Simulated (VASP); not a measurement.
## O on Ag(111): which site?

Aim: adsorption energies of O on the high-symmetry sites of Ag(111), at a coverage of 1/4.

Main program and level: VASP 6.6.1; PBE; plane waves and PAW (Ag), in the first sound run; inputs show where later runs differ.

## 1. Starting point

It takes space group Fm-3m (No. 225, cubic). The conventional cell has a = 4.145 Å, b = 4.145 Å, c = 4.145 Å, α = 90.00°, β = 90.00°, γ = 90.00°. Nearest to Ag lie 12 Ag at 2.93 Å.

As a file:

```cif
data_structure
_symmetry_space_group_name_H-M 'Fm-3m'
_symmetry_Int_Tables_number 225
_cell_length_a 4.1454
_cell_length_b 4.1454
_cell_length_c 4.1454
_cell_angle_alpha 90.000
_cell_angle_beta 90.000
_cell_angle_gamma 90.000
_cell_volume 71.24
loop_
_atom_site_label
_atom_site_type_symbol
_atom_site_symmetry_multiplicity
_atom_site_Wyckoff_symbol
_atom_site_fract_x
_atom_site_fract_y
_atom_site_fract_z
_atom_site_occupancy
Ag1 Ag 4 a 0.00000 0.00000 0.00000 1
```

## 2. The bulk reference

The surface energy counts from the bulk crystal, run with the slab's cutoff and functional on a dense mesh.

Contents of INCAR:

```
SYSTEM = Ag
PREC = Normal
ENCUT = 440
EDIFF = 1E-06
NELM = 120
ISMEAR = 1
SIGMA = 0.15
LREAL = .FALSE.
ALGO = Fast
GGA = PE
NBANDS = 11
LASPH = .TRUE.
LORBIT = 11
LWAVE = .FALSE.
LCHARG = .FALSE.
KPAR = 4
```

Contents of POSCAR:

```
Ag
1.0
    0.0000000000      2.0726934434      2.0726934434
    2.0726934434      0.0000000000      2.0726934434
    2.0726934434      2.0726934434      0.0000000000
Ag
1
Direct
    0.0000000000      0.0000000000      0.0000000000
```

Contents of KPOINTS:

```
Automatic mesh
0
Gamma
19 19 19
0 0 0
```

The projector-augmented-wave data sets are Ag (PBE family, release 64).

Started as:

```console
> mpirun -np 4 vasp_std
```

Log:

```text
[banner, memory and clock lines left out]
running    4 mpi-ranks, on    1 nodes
 distrk:  each k-point on    1 cores,    4 groups
 distr:  one band on    1 cores,    1 groups

 POSCAR found type information on POSCAR Ag
 POSCAR found :  1 types and       1 ions
 LDA part: xc-table for (Slater+PW92), standard interpolation
 POSCAR, INCAR and KPOINTS ok, starting setup
 FFT: planning ... GRIDC
 FFT: planning ... GRID_SOFT
 FFT: planning ... GRID
 WAVECAR not read
 entering main loop
       N       E                     dE             d eps       ncg     rms          rms(c)
DAV:   1     0.441467212528E+02    0.44147E+02   -0.50234E+03  5000   0.781E+02
DAV:   2    -0.237293984977E+01   -0.46520E+02   -0.44270E+02  5473   0.182E+02
DAV:   3    -0.295562676250E+01   -0.58269E+00   -0.58224E+00  5490   0.222E+01
DAV:   4    -0.295727436186E+01   -0.16476E-02   -0.16475E-02  5329   0.124E+00
DAV:   5    -0.295728796252E+01   -0.13601E-04   -0.13601E-04  5463   0.101E-01    0.466E+00
RMM:   6    -0.272276549804E+01    0.23452E+00   -0.43023E-01  4872   0.633E+00    0.305E+00
RMM:   7    -0.271671339784E+01    0.60521E-02   -0.84424E-03  5258   0.112E+00    0.181E+00
RMM:   8    -0.271424761057E+01    0.24658E-02   -0.63280E-04  5194   0.239E-01    0.181E-01
RMM:   9    -0.271422860354E+01    0.19007E-04   -0.10991E-04  5563   0.965E-02    0.655E-02
RMM:  10    -0.271423087265E+01   -0.22691E-05   -0.17367E-05  5353   0.344E-02    0.193E-02
RMM:  11    -0.271423193528E+01   -0.10626E-05   -0.47908E-06  4556   0.153E-02    0.582E-03
RMM:  12    -0.271423203165E+01   -0.96376E-07   -0.31044E-07  3556   0.475E-03
   1 F= -.27142320E+01 E0= -.27140365E+01  d E =-.586571E-03
```

Wall time 7.6 s (4 MPI ranks of AMD EPYC 7R43, shared host); peak memory 0.42 GiB; 28 s of CPU time.

Lines that name or quote the potential files are left out of all logs, and their timing lines are given in words.

Parts of OUTCAR (step 2):

```text
ion  position               nearest neighbor table
   1  0.000  0.000  0.000-

  LATTYP: Found a face centered cubic cell.
 ALAT       =     4.1453868868

 Subroutine GETGRP returns: Found 48 space group operations
 (whereof 48 operations were pure point group operations)

The static configuration has the point symmetry O_h .

 Found    220 irreducible k-points:

   k-points           NKPTS =    220   k-points in BZ     NKDIM =    220   number of bands    NBANDS=     11

   dimension x,y,z NGX =    16 NGY =   16 NGZ =   16
   dimension x,y,z NGXF=    32 NGYF=   32 NGZF=   32

   ENCUT  =  440.0 eV  32.34 Ry    5.69 a.u.   5.01  5.01  5.01*2*pi/ulx,y,z

   NELECT =      11.0000    total number of electrons

 k-points in reciprocal lattice and weights: Automatic mesh
   0.00000000  0.00000000  0.00000000       0.000
   0.05263158  0.00000000  0.00000000       0.001
   0.10526316  0.00000000  0.00000000       0.001
   0.15789474  0.00000000  0.00000000       0.001
   0.21052632  0.00000000  0.00000000       0.001
   0.26315789  0.00000000  0.00000000       0.001
   0.31578947  0.00000000  0.00000000       0.001
   0.36842105  0.00000000  0.00000000       0.001
   0.42105263  0.00000000  0.00000000       0.001
[...]
-0.31578947  0.47368421  0.21052632       0.003
  -0.26315789  0.47368421  0.21052632       0.003

 average (electrostatic) potential at core
       1 -71.2503

 E-fermi :   7.9047

 k-point     1 :       0.0000    0.0000    0.0000
  band No.  band energies     occupation
    ...
      2       3.1869      2.00000
      3       3.1869      2.00000
      4       3.1869      2.00000
      5       4.1436      2.00000
      6       4.1436      2.00000
      7      23.7640      0.00000
      8      27.0846      0.00000
      9      27.0846      0.00000
     10      27.0846      0.00000
     11      31.7884      0.00000

 k-point     2 :       0.0526    0.0000    0.0000
  band No.  band energies     occupation
    ...
      2       3.1684      2.00000
      3       3.2096      2.00000
      4       3.2096      2.00000
      5       4.1350      2.00000
      6       4.1350      2.00000
      7      23.7706      0.00000
      8      26.3165      0.00000
      9      27.1077      0.00000
     10      27.1077      0.00000
     11      31.8325      0.00000

 k-point     3 :       0.1053    0.0000    0.0000
  band No.  band energies     occupation
    ...
      2       3.1241      2.00000
      3       3.2694      2.00000
      4       3.2694      2.00000
      5       4.1171      2.00000
      6       4.1171      2.00000
      7      23.5079      0.00000
      8      25.0238      0.00000
      9      27.1599      0.00000
     10      27.1599      0.00000
     11      31.0720      0.00000

  Total        0.0208269      0.0208269      0.0208269      0.0000000      0.0000000      0.0000000
  in kB        1.8736956      1.8736956      1.8736956      0.0000000      0.0000000      0.0000000
  external PRESSURE =       1.8736956 kB  Pullay stress =       0.0000000 kB

  energy-cutoff  :      440.00
  volume of cell :       17.81
      direct lattice vectors                 reciprocal lattice vectors
     0.000000000  2.072693443  2.072693443    -0.241232007  0.241232007  0.241232007
     2.072693443  0.000000000  2.072693443     0.241232007 -0.241232007  0.241232007
     2.072693443  2.072693443  0.000000000     0.241232007  0.241232007 -0.241232007

 POSITION                                       TOTAL-FORCE (eV/Angst)
 -----------------------------------------------------------------------------------
      0.00000      0.00000      0.00000         0.000000     -0.000000     -0.000000
 -----------------------------------------------------------------------------------
    total drift:                                0.000000     -0.000000     -0.000000

  FREE ENERGIE OF THE ION-ELECTRON SYSTEM (eV)
  ---------------------------------------------------
  free  energy   TOTEN  =        -2.7142320317 eV

  energy  without entropy=       -2.7136454606  energy(sigma->0) =       -2.71403651

 total charge
# of ion       s       p       d       tot
------------------------------------------
    1        0.408   0.272   9.157   9.838

[... 3 further parts left out ...]
```

This run has no spin polarisation. Its electron count is odd, so without a moment it is a metal by construction.

This step gave:

| Property | Result |
| --- | --- |
| electronic cycles | 12 |
| electrons | 11 |
| free energy (TOTEN) | -2.714 eV |
| energy at zero smearing | -2.714 eV |
| Fermi energy | 7.905 eV |
| metallic | yes |

Energy at zero smearing: -2.71404 eV.

[end of part 1 of 7]

[Lines on the potential files, build, host, timing and source positions are cut from VASP's logs without a mark.]

[Logs are printed without paths, hosts, clocks, repeated set-up lines and the standing remarks that a program may print on its own settings, such as how far it seeks lower states.]

[Hosts, paths, dates, database ids (printed as entryN), source tags and the programs' standing remarks are cut or masked in the printed files.]

[Runs that stopped without an error message from VASP are left out.]

[In band tables of VASP the shares of atoms and orbitals are scaled to a sum of 1 inside the atoms' spheres.]
